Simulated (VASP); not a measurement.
Method: PBE GGA, VASP's PBE PAW potentials (set 64) (plane waves; VASP).

A VASP calculation is set up with these files.

File KPOINTS:
```
Automatic mesh
0
Gamma
6 6 6
0 0 0
```

File POSCAR:
```
SrTe
1
    0.0000000000     3.3284936681     3.3284936681
    3.3284936681     0.0000000000     3.3284936681
    3.3284936681     3.3284936681     0.0000000000
Sr Te
1 1
Direct
  0.0000000000   0.0000000000   0.0000000000
  0.5000000000   0.5000000000   0.5000000000
```

### INCAR
```
ALGO  =  Normal
EDIFF  =  1E-6
ENCUT  =  520
GGA  =  PE
ISMEAR  =  0
LASPH  =  .TRUE.
LCHARG  =  .FALSE.
LMAXMIX  =  4
LREAL  =  .FALSE.
LWAVE  =  .TRUE.
NELM  =  100
PREC  =  Accurate
SIGMA  =  0.05
SYSTEM  =  SrTe
```

POTCAR, in this order: Sr_sv Te (PBE.64 set). Program: vasp_std.

Unless said otherwise, spin-orbit coupling is left out, though it shifts the bands of the heavy elements here.

### Question
Estimate the energy per atom (σ→0), pressure, band gap (on the k-mesh).

### Answer

```json
{
 "energy per atom (σ→0)": "-4.130 eV/atom",
 "band gap (on the k-mesh)": "1.69 eV",
 "pressure": "1.05 GPa"
}
```

**OSZICAR**
```
...
DAV:   6    -0.825573927790E+01    0.94540E-01   -0.18884E-01   476   0.259E+00    0.921E+00
DAV:   7    -0.826085030526E+01   -0.51110E-02   -0.21671E-01   524   0.319E+00    0.912E-01
DAV:   8    -0.826021117819E+01    0.63913E-03   -0.26602E-02   468   0.831E-01    0.283E-01
DAV:   9    -0.826047335668E+01   -0.26218E-03   -0.91117E-04   508   0.246E-01    0.911E-02
DAV:  10    -0.826066031203E+01   -0.18696E-03   -0.15052E-04   444   0.861E-02    0.223E-02
DAV:  11    -0.826068445486E+01   -0.24143E-04   -0.26927E-05   504   0.355E-02    0.237E-02
DAV:  12    -0.826068490980E+01   -0.45493E-06   -0.22285E-06   500   0.869E-03
   1 F= -.82606849E+01 E0= -.82606849E+01  d E =-.284613E-14
```

The compound is SrTe in the rock salt structure. The cell was held fixed in this run. It is slightly smaller than PBE's own equilibrium cell, hence the positive pressure.
